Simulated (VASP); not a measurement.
These are PBE GGA, VASP's PBE PAW potentials (set 64) (plane waves; VASP) values and carry that method's errors.

VASP input:

### INCAR
```
# general
SYSTEM = Li2S
PREC   = Accurate
ENCUT  = 520
LREAL  = .FALSE.
LASPH  = .TRUE.

# electronic loop
EDIFF  = 1E-7
NELM   = 100
ALGO   = Normal

# smearing
ISMEAR = 0
SIGMA  = 0.05

# functional
GGA    = PE

# ions
ISIF   = 2

# output
LWAVE  = .FALSE.
LCHARG = .FALSE.
```

**KPOINTS**
```
kpoints
0
gamma
  8 8 8
0 0 0
```

File POSCAR:
```
Li2S
1
    0.0000000000     2.7939622600     2.7939622600
    2.7939622600     0.0000000000     2.7939622600
    2.7939622600     2.7939622600     0.0000000000
Li S
2 1
Direct
  0.2500000000   0.2500000000   0.2500000000
  0.7500000000   0.7500000000   0.7500000000
  0.0000000000   0.0000000000   0.0000000000
```

POTCAR, in this order: Li_sv S (PBE.64 set). Program: vasp_std.

The run wrote:

**OUTCAR**
```
 ion  position               nearest neighbor table
   1  0.250  0.250  0.250-   3 2.42   3 2.42   3 2.42   3 2.42
   2  0.750  0.750  0.750-   3 2.42   3 2.42   3 2.42   3 2.42
   3  0.000  0.000  0.000-   2 2.42   2 2.42   2 2.42   1 2.42   1 2.42   1 2.42   2 2.42   1 2.42
  LATTYP: Found a face centered cubic cell.
 ALAT       =     5.5879245200
 Subroutine PRICEL returns:
 Original cell was already a primitive cell.
 Subroutine GETGRP returns: Found 48 space group operations
The static configuration has the point symmetry O_h .
The dynamic configuration has the point symmetry O_h .
 Subroutine INISYM returns: Found 48 space group operations
 Subroutine IBZKPT returns following result:
 Found     29 irreducible k-points:

 Following reciprocal coordinates:
            Coordinates               Weight
  0.000000  0.000000  0.000000      1.000000
  0.125000  0.000000  0.000000      8.000000
  0.250000  0.000000  0.000000      8.000000
  0.375000  0.000000  0.000000      8.000000
  0.500000  0.000000  0.000000      4.000000
  0.125000  0.125000  0.000000      6.000000
  0.250000  0.125000  0.000000     24.000000
  0.375000  0.125000  0.000000     24.000000
...
```

File OSZICAR:
```
       N       E                     dE             d eps       ncg     rms          rms(c)
DAV:   1     0.410769831203E+02    0.41077E+02   -0.57629E+03   580   0.116E+03
DAV:   2    -0.612389924353E+01   -0.47201E+02   -0.44852E+02   720   0.204E+02
DAV:   3    -0.119853307410E+02   -0.58614E+01   -0.58428E+01  1016   0.584E+01
DAV:   4    -0.122648249813E+02   -0.27949E+00   -0.27906E+00   868   0.134E+01
DAV:   5    -0.122694071571E+02   -0.45822E-02   -0.45817E-02   856   0.165E+00    0.401E+00
DAV:   6    -0.119773369827E+02    0.29207E+00   -0.63192E-01   620   0.365E+00    0.308E+00
DAV:   7    -0.119613859423E+02    0.15951E-01   -0.20027E-01   826   0.223E+00    0.185E+00
DAV:   8    -0.119717195631E+02   -0.10334E-01   -0.33271E-02   766   0.127E+00    0.583E-01
DAV:   9    -0.119709806333E+02    0.73893E-03   -0.24248E-03   768   0.277E-01    0.195E-01
DAV:  10    -0.119715087125E+02   -0.52808E-03   -0.11534E-03   638   0.218E-01    0.114E-01
DAV:  11    -0.119715000506E+02    0.86619E-05   -0.63648E-05   842   0.598E-02    0.305E-02
DAV:  12    -0.119715052802E+02   -0.52296E-05   -0.94131E-06   648   0.226E-02    0.469E-03
DAV:  13    -0.119715049943E+02    0.28594E-06   -0.69023E-07   910   0.713E-03    0.588E-03
DAV:  14    -0.119715047940E+02    0.20034E-06   -0.12227E-07   504   0.355E-03    0.124E-03
DAV:  15    -0.119715048764E+02   -0.82473E-07   -0.48036E-08   344   0.212E-03
   1 F= -.11971505E+02 E0= -.11971505E+02  d E =-.156393E-15
```

OUTCAR:
```
------------------------ aborting loop because EDIFF is reached ----------------------------------------
  FORCE on cell =-STRESS in cart. coord.  units (eV):
  Direction    XX          YY          ZZ          XY          YZ          ZX
  --------------------------------------------------------------------------------------
  Total        0.7561755      0.7561755      0.7561755      0.0000000      0.0000000     -0.0000000
  in kB       27.7742002     27.7742002     27.7742002      0.0000000      0.0000000     -0.0000000
  external PRESSURE =      27.7742002 kB  Pullay stress =       0.0000000 kB
  volume of cell :       43.62
      direct lattice vectors                 reciprocal lattice vectors
     0.000000000  2.793962260  2.793962260    -0.178957321  0.178957321  0.178957321
     2.793962260  0.000000000  2.793962260     0.178957321 -0.178957321  0.178957321
     2.793962260  2.793962260  0.000000000     0.178957321  0.178957321 -0.178957321
 POSITION                                       TOTAL-FORCE (eV/Angst)
 -----------------------------------------------------------------------------------
      1.39698      1.39698      1.39698        -0.000000     -0.000000     -0.000000
      4.19094      4.19094      4.19094         0.000000      0.000000      0.000000
      0.00000      0.00000      0.00000        -0.000000     -0.000000     -0.000000
 -----------------------------------------------------------------------------------
    total drift:                                0.000000     -0.000000      0.000000
  FREE ENERGIE OF THE ION-ELECTRON SYSTEM (eV)
  ---------------------------------------------------
  free  energy   TOTEN  =       -11.9715048764 eV

  energy  without entropy=      -11.9715048764  energy(sigma->0) =      -11.97150488
```
(Selected blocks of OUTCAR.)

**OUTCAR**
```
 val. band max:        1.8359328279   @ k =   0.0000   0.0000   0.0000

 cond. band min:       5.1808780435   @ k =   0.5000   0.5000   0.0000


 Fermi energy:         2.0990213431

 k-point     1 :       0.0000    0.0000    0.0000
  band No.  band energies     occupation
      1     -42.2407      2.00000
      2     -42.1874      2.00000
      3      -9.3473      2.00000
      4       1.8359      2.00000
      5       1.8359      2.00000
      6       1.8359      2.00000
      7       6.4187      0.00000
      8       8.0879      0.00000
      9       8.0879      0.00000
     10       8.0879      0.00000

 k-point     2 :       0.1250    0.0000    0.0000
  band No.  band energies     occupation
      1     -42.2386      2.00000
      2     -42.1891      2.00000
      3      -9.2853      2.00000
      4       1.2022      2.00000
      5       1.7396      2.00000
      6       1.7396      2.00000
      7       6.8442      0.00000
      8       8.3379      0.00000
      9       8.3379      0.00000
     10       8.4933      0.00000

 k-point     3 :       0.2500    0.0000    0.0000
  band No.  band energies     occupation
      1     -42.2323      2.00000
      2     -42.1945      2.00000
      3      -9.1252      2.00000
      4       0.0410      2.00000
      5       1.5325      2.00000
      6       1.5325      2.00000
      7       7.4858      0.00000
      8       8.6759      0.00000
      9       8.6759      0.00000
     10       9.4572      0.00000

 k-point     4 :       0.3750    0.0000    0.0000
  band No.  band energies     occupation
      1     -42.2232      2.00000
      2     -42.2027      2.00000
      3      -8.9476      2.00000
      4      -0.8843      2.00000
      5       1.3531      2.00000
      6       1.3531      2.00000
      7       8.0072      0.00000
      8       8.5607      0.00000
      9       8.5607      0.00000
     10      10.2585      0.00000

 k-point     5 :       0.5000    0.0000    0.0000
...
```

The compound is Li2S in the antifluorite structure. This cell is one point of a volume scan, at 0.94 of the reference volume.
